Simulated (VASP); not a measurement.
# NaScSeO (R3m) in VASP: single point with LDA

Aim: the single point of NaScSeO with LDA.

Program: VASP 6.6.1. These are calculated values, not measurements. Logs are shortened: lines on timing, memory, paths and dates and some standing lists are left out, and cuts for length are marked.

## (1) The cell of the first run

The structure is trigonal, space group R3m (No. 160). The conventional cell has a = 3.503 Å, b = 3.503 Å, c = 18.847 Å, α = 90.00°, β = 90.00°, γ = 120.00°. Within 3.6 Å of Na (site symmetry 3m) lie 3 O at 2.62 Å and 3 Se at 2.83 Å and 3 Sc at 3.30 Å and 6 Na at 3.50 Å. Within 2.9 Å of Sc (site symmetry 3m) lie 3 O at 2.23 Å and 3 Se at 2.64 Å. Se (site symmetry 3m) has 3 Sc at 2.64 Å and 3 Na at 2.83 Å and 3 O at 3.32 Å and 6 Se at 3.50 Å within 3.6 Å. Within 2.9 Å of O (site symmetry 3m) lie 3 Sc at 2.23 Å and 3 Na at 2.62 Å.

## (2) Single point, LDA

File INCAR:

```
PREC     = Accurate       # precision mode
ENCUT    = 520            # plane-wave cutoff, eV
EDIFF    = 1E-6           # SCF threshold, eV
ISMEAR   = 0              # smearing method
SIGMA    = 0.01           # smearing width, eV
LREAL    = F              # projectors in reciprocal space
LASPH    = T              # aspherical terms in the spheres
NELM     = 100            # most SCF steps
ALGO     = Normal         # electronic algorithm
ISIF     = 2              # what is computed and relaxed
LWAVE    = F              # write WAVECAR
LCHARG   = F              # write CHGCAR
NBANDS   = 23             # bands
```

File KPOINTS:

```
Automatic mesh
0
Gamma
  8 8 8
```

File POSCAR:

```
NaScSeO
1.0
    1.7516082346      1.0112914858      6.2824337574
   -1.7516082346      1.0112914858      6.2824337574
    0.0000000000     -2.0225829716      6.2824337574
Na Sc Se O
1 1 1 1
Direct
    0.5113213548      0.5113213548      0.5113213548
   -0.0172830706     -0.0172830706     -0.0172830706
    0.7396322970      0.7396322970      0.7396322970
    0.2663294188      0.2663294188      0.2663294188
```

Potentials or basis: VASP PAW LDA potentials, release 64 (Na_pv, Sc_sv, Se, O).

Started as:

```console
cat potpaw_LDA.64/Na_pv/POTCAR potpaw_LDA.64/Sc_sv/POTCAR potpaw_LDA.64/Se/POTCAR potpaw_LDA.64/O/POTCAR > POTCAR
mpirun -np 1 vasp_std > vasp.out
```

OUTCAR:

```text
PREC = Accurate
   ENCUT = 520
   EDIFF = 1E-6
   ISMEAR = 0
   LREAL = F
   LASPH = T
   NELM = 100
   ISIF = 2

 ion  position               nearest neighbor table
   1  0.511  0.511  0.511-
   2  0.983  0.983  0.983-   4 2.23   4 2.23   4 2.23   3 2.64   3 2.64   3 2.64
   3  0.740  0.740  0.740-   2 2.64   2 2.64   2 2.64
   4  0.266  0.266  0.266-   2 2.23   2 2.23   2 2.23

  LATTYP: Found a trigonal (rhomboedric) cell.
 ALAT       =     6.5999860449
 COS(alpha) =     0.8591301937

  Lattice vectors:

 A1 = (   1.7516082346,   1.0112914858,   6.2824337574)
 A2 = (  -1.7516082346,   1.0112914858,   6.2824337574)
 A3 = (   0.0000000000,  -2.0225829716,   6.2824337574)

Analysis of symmetry for initial positions (statically):
=====================================================================
 Subroutine PRICEL returns:
 Original cell was already a primitive cell.

 Routine SETGRP: Setting up the symmetry group for a
 trigonal (rhombohedral) supercell.

 Subroutine GETGRP returns: Found  6 space group operations
 (whereof  6 operations were pure point group operations)
 out of a pool of 12 trial point group operations.

The static configuration has the point symmetry C_3v.

Analysis of symmetry for dynamics (positions and initial velocities):
=====================================================================
 Subroutine PRICEL returns:
 Original cell was already a primitive cell.

 Routine SETGRP: Setting up the symmetry group for a
 trigonal (rhombohedral) supercell.

 Subroutine GETGRP returns: Found  6 space group operations
 (whereof  6 operations were pure point group operations)
 out of a pool of 12 trial point group operations.

The dynamic configuration has the point symmetry C_3v.

 Subroutine INISYM returns: Found  6 space group operations
 (whereof  6 operations are pure point group operations),
 and found     1 'primitive' translations

----------------------------------------------------------------------------------------

                                     Primitive cell

  volume of cell :      66.7717

  direct lattice vectors                    reciprocal lattice vectors
     1.751608235  1.011291486  6.282433757     0.285451958  0.164805765  0.053057994
    -1.751608235  1.011291486  6.282433757    -0.285451958  0.164805765  0.053057994
     0.000000000 -2.022582972  6.282433757     0.000000000 -0.329611529  0.053057994

  length of vectors
     6.599986045  6.599986045  6.599986045     0.333854626  0.333854626  0.333854626

  position of ions in fractional coordinates (direct lattice)
     0.511321355  0.511321355  0.511321355
     0.982716929  0.982716929  0.982716929
     0.739632297  0.739632297  0.739632297
     0.266329419  0.266329419  0.266329419

  ion indices of the primitive-cell ions
   primitive index   ion index
                 1           1
                 2           2
                 3           3
                 4           4

----------------------------------------------------------------------------------------

 KPOINTS: Automatic mesh

Automatic generation of k-mesh.
 Grid dimensions read from file:
 generate k-points for:    8    8    8

 Generating k-lattice:

  Cartesian coordinates                     Fractional coordinates (reciprocal lattice)
     0.035681495  0.020600721  0.006632249     0.125000000 -0.000000000  0.000000000
    -0.035681495  0.020600721  0.006632249    -0.000000000  0.125000000  0.000000000
     0.000000000 -0.041201441  0.006632249     0.000000000  0.000000000  0.125000000

  Length of vectors
     0.041731828  0.041731828  0.041731828

  Shift w.r.t. Gamma in fractional coordinates (k-lattice)
     0.000000000  0.000000000  0.000000000

 Subroutine IBZKPT returns following result:
 ===========================================

 Found     65 irreducible k-points:

 Following reciprocal coordinates:
            Coordinates               Weight
  0.000000  0.000000  0.000000      1.000000
  0.125000  0.000000  0.000000      6.000000
  0.250000  0.000000  0.000000      6.000000
  0.375000  0.000000  0.000000      6.000000
  0.500000  0.000000  0.000000      3.000000
  0.125000  0.125000  0.000000      6.000000
[... 16 lines left out ...]
  0.250000  0.125000  0.125000      6.000000
  0.375000  0.125000  0.125000      6.000000
 [... further k-points ...]
   k-points           NKPTS =     65   k-points in BZ     NKDIM =     65   number of bands    NBANDS=     23
   number of dos      NEDOS =    301   number of ions     NIONS =      4
   total plane-waves  NPLWV = 125000
   dimension x,y,z NGX =    50 NGY =   50 NGZ =   50
   dimension x,y,z NGXF=   100 NGYF=  100 NGZF=  100
   ions per type =               1   1   1   1
   NGX,Y,Z   is equivalent  to a cutoff of  12.59, 12.59, 12.59 a.u.
   NGXF,Y,Z  is equivalent  to a cutoff of  25.19, 25.19, 25.19 a.u.
 SYSTEM =  unknown system
   PREC   = accura    normal or accurate (medium, high low for compatibility)
   ISTART =      0    job   : 0-new  1-cont  2-samecut
   ICHARG =      2    charge: 1-file 2-atom 10-const
   ISPIN  =      1    spin polarized calculation?
   LNONCOLLINEAR =      F non collinear calculations
   LSORBIT =      F    spin-orbit coupling
   LASPH  =      T    aspherical Exc in radial PAW
   ENCUT  =  520.0 eV  38.22 Ry    6.18 a.u.  12.27 12.27 12.27*2*pi/ulx,y,z
   NELM   =    100;   NELMIN=  2; NELMDL= -5     # of ELM steps
   EDIFF  = 0.1E-05   stopping-criterion for ELM
   LREAL  =      F    real-space projection
   EDIFFG = 0.1E-04   stopping-criterion for IOM
   NSW    =      0    number of steps for IOM
   IBRION =     -1    ionic relax: 0-MD 1-quasi-New 2-CG
   NFREE  =      0    steps in history (QN), initial steepest desc. (CG)
   ISIF   =      2    stress and relaxation
   ISYM   =      2    0-nonsym 1-usesym 2-fastsym
   POTIM  = 0.5000    time-step for ionic-motion
   TEBEG  =    0.0;   TEEND  =   0.0 temperature during run
   PSTRESS=    0.0 pullay stress
   NELECT =      30.0000    total number of electrons
   NUPDOWN=      -1.0000    fix difference up-down
   EMIN   =  10.00;   EMAX   =-10.00  energy-range for DOS
   EFERMI =   0.00;   METHOD = LEGACY
   ISMEAR =     0;   SIGMA  =   0.01  broadening in eV -4-tet -1-fermi 0-gaus
   EFERMI_NEDOS =   21; number of points for ismear=-14 and -15
   IALGO  =     38    algorithm
   IMIX   =      4    mixing-type and parameters
     AMIX     =   0.40;   BMIX     =  1.00
     AMIX_MAG =   1.60;   BMIX_MAG =  1.00
  volume/ion in A,a.u.               =      16.69       112.65
  Fermi-wavevector in a.u.,A,eV,Ry     =   1.253866  2.369463 21.390803  1.572180
  Thomas-Fermi vector in A             =   2.387698
   LORBIT       =      0    0 simple, 1 ext, 2 COOP (PROOUT), +10 PAW based schemes
   GGA     = CA    functional components
   LHFCALC =     F    Hartree Fock is set to
   AEXX    =    0.0000 exact exchange contribution
   IVDW    =     0    specifies the selected vdW correction
   LEPSILON=     F    determine dielectric tensor
   LRPA    =     F    only Hartree local field effects (RPA)
 non-spin polarized calculation
 Gauss-broadening in eV      SIGMA  =   0.01
  energy-cutoff  :      520.00
  volume of cell :       66.77
 maximum number of plane-waves:      1842
 NGX is ok and might be reduce to    50
   NGX = 25   NGY = 25   NGZ = 25

 number of electron      30.0000004 magnetization

 Free energy of the ion-electron system (eV)
  ---------------------------------------------------
  ext. energy  EPLUGINS =         0.00000000
  ---------------------------------------------------
  free energy    TOTEN  =       -26.43785133 eV

  energy without entropy =      -26.43785133  energy(sigma->0) =      -26.43785133

 E-fermi :   4.0346     XC(G=0): -10.3060

 val. band max:        3.9658747931   @ k =   0.0000   0.0000   0.0000
 cond. band min:       5.0032979730   @ k =   0.5000   0.5000   0.0000
 fundamental gap:      1.0374231799
 Fermi energy:         4.0345588822

 k-point     1 :       0.0000    0.0000    0.0000
  band No.  band energies     occupation
      1     -45.2512      2.00000
      2     -24.2985      2.00000
      3     -24.1297      2.00000
      4     -24.1297      2.00000
      5     -20.0395      2.00000
      6     -20.0073      2.00000
[... 15 lines left out ...]
     22      10.2508      0.00000
     23      11.8463      0.00000

 k-point     2 :       0.1250    0.0000    0.0000
  band No.  band energies     occupation
      1     -45.2481      2.00000
      2     -24.2911      2.00000
      3     -24.1660      2.00000
      4     -24.1367      2.00000
      5     -20.0371      2.00000
      6     -20.0169      2.00000
[... 15 lines left out ...]
     22      11.0993      0.00000
     23      12.0620      0.00000

 k-point     3 :       0.2500    0.0000    0.0000
  band No.  band energies     occupation
      1     -45.2405      2.00000
      2     -24.2799      2.00000
      3     -24.2451      2.00000
      4     -24.1534      2.00000
      5     -20.0403      2.00000
      6     -20.0310      2.00000
[... 15 lines left out ...]
     22      10.8501      0.00000
     23      11.8389      0.00000

 k-point     4 :       0.3750    0.0000    0.0000
  band No.  band energies     occupation
      1     -45.2330      2.00000
      2     -24.3432      2.00000
      3     -24.2474      2.00000
      4     -24.1700      2.00000
      5     -20.0631      2.00000
      6     -20.0251      2.00000
[... 15 lines left out ...]
     22      10.0017      0.00000
     23      10.5747      0.00000

 k-point     5 :       0.5000    0.0000    0.0000
  band No.  band energies     occupation
      1     -45.2298      2.00000
      2     -24.3771      2.00000
      3     -24.2401      2.00000
      4     -24.1768      2.00000
      5     -20.0725      2.00000
      6     -20.0227      2.00000
[... 434 lines left out ...]
 k-point    22 :       0.1250    0.1250    0.1250
  band No.  band energies     occupation
      1     -45.2512      2.00000
      2     -24.2985      2.00000
      3     -24.1297      2.00000
      4     -24.1297      2.00000
      5     -20.0398      2.00000
      6     -20.0073      2.00000
[... 15 lines left out ...]
     22      10.2105      0.00000
     23      11.5771      0.00000

 k-point    23 :       0.2500    0.1250    0.1250
  band No.  band energies     occupation
      1     -45.2481      2.00000
      2     -24.2910      2.00000
      3     -24.1660      2.00000
      4     -24.1367      2.00000
      5     -20.0374      2.00000
      6     -20.0169      2.00000
[... 15 lines left out ...]
     22      10.8982      0.00000
     23      11.8155      0.00000

 k-point    24 :       0.3750    0.1250    0.1250
  band No.  band energies     occupation
      1     -45.2405      2.00000
      2     -24.2799      2.00000
      3     -24.2451      2.00000
      4     -24.1534      2.00000
      5     -20.0402      2.00000
      6     -20.0312      2.00000
[... 15 lines left out ...]
     22      10.6581      0.00000
     23      11.8400      0.00000

 [... further k-points ...]

------------------------ aborting loop because EDIFF is reached ----------------------------------------

  FORCE on cell =-STRESS in cart. coord.  units (eV):
  Direction    XX          YY          ZZ          XY          YZ          ZX
  --------------------------------------------------------------------------------------
  -------------------------------------------------------------------------------------
  Total       -2.0110039     -2.0110039     -1.4771601      0.0000000      0.0000000      0.0000000
  in kB      -48.2537427    -48.2537427    -35.4442391      0.0000000      0.0000000      0.0000000
  external PRESSURE =     -43.9839081 kB  Pullay stress =       0.0000000 kB

 VOLUME and BASIS-vectors are now :
 -----------------------------------------------------------------------------
  energy-cutoff  :      520.00
  volume of cell :       66.77
      direct lattice vectors                 reciprocal lattice vectors
     1.751608235  1.011291486  6.282433757     0.285451958  0.164805765  0.053057994
    -1.751608235  1.011291486  6.282433757    -0.285451958  0.164805765  0.053057994
     0.000000000 -2.022582972  6.282433757     0.000000000 -0.329611529  0.053057994

 POSITION                                       TOTAL-FORCE (eV/Angst)
 -----------------------------------------------------------------------------------
      0.00000      0.00000      9.63703         0.000000      0.000000      0.032035
      0.00000      0.00000     18.52156         0.000000     -0.000000     -0.104582
      0.00000      0.00000     13.94007         0.000000     -0.000000     -0.183584
      0.00000      0.00000      5.01959         0.000000      0.000000      0.256132
 -----------------------------------------------------------------------------------
    total drift:                                0.000000      0.000000      0.000074

  FREE ENERGIE OF THE ION-ELECTRON SYSTEM (eV)
  ---------------------------------------------------
  free  energy   TOTEN  =       -26.4378513279 eV

  energy  without entropy=      -26.4378513279  energy(sigma->0) =      -26.43785133
```

It took 3.3 min on 1 thread of AMD EPYC 9R45 (Zen 5), shared host; peak memory 0.31 GiB.

What came out:

| Item | Value |
| --- | --- |
| Free energy | -26.4379 eV |
| Pressure | -4.4 GPa |
| Largest force | 0.256 eV/Å |
| Band gap on the k mesh | 1.04 eV (least direct gap 1.26 eV) |

Forces on the atoms (eV/Å):
```
Na   0.000  0.000  0.032
Sc   0.000  0.000 -0.105
Se   0.000  0.000 -0.184
O    0.000  0.000  0.256
```

Stress tensor (GPa, compression positive):
```
-4.83  0.00  0.00
 0.00 -4.83  0.00
 0.00  0.00 -3.54
```

 A k mesh can miss the band edges.
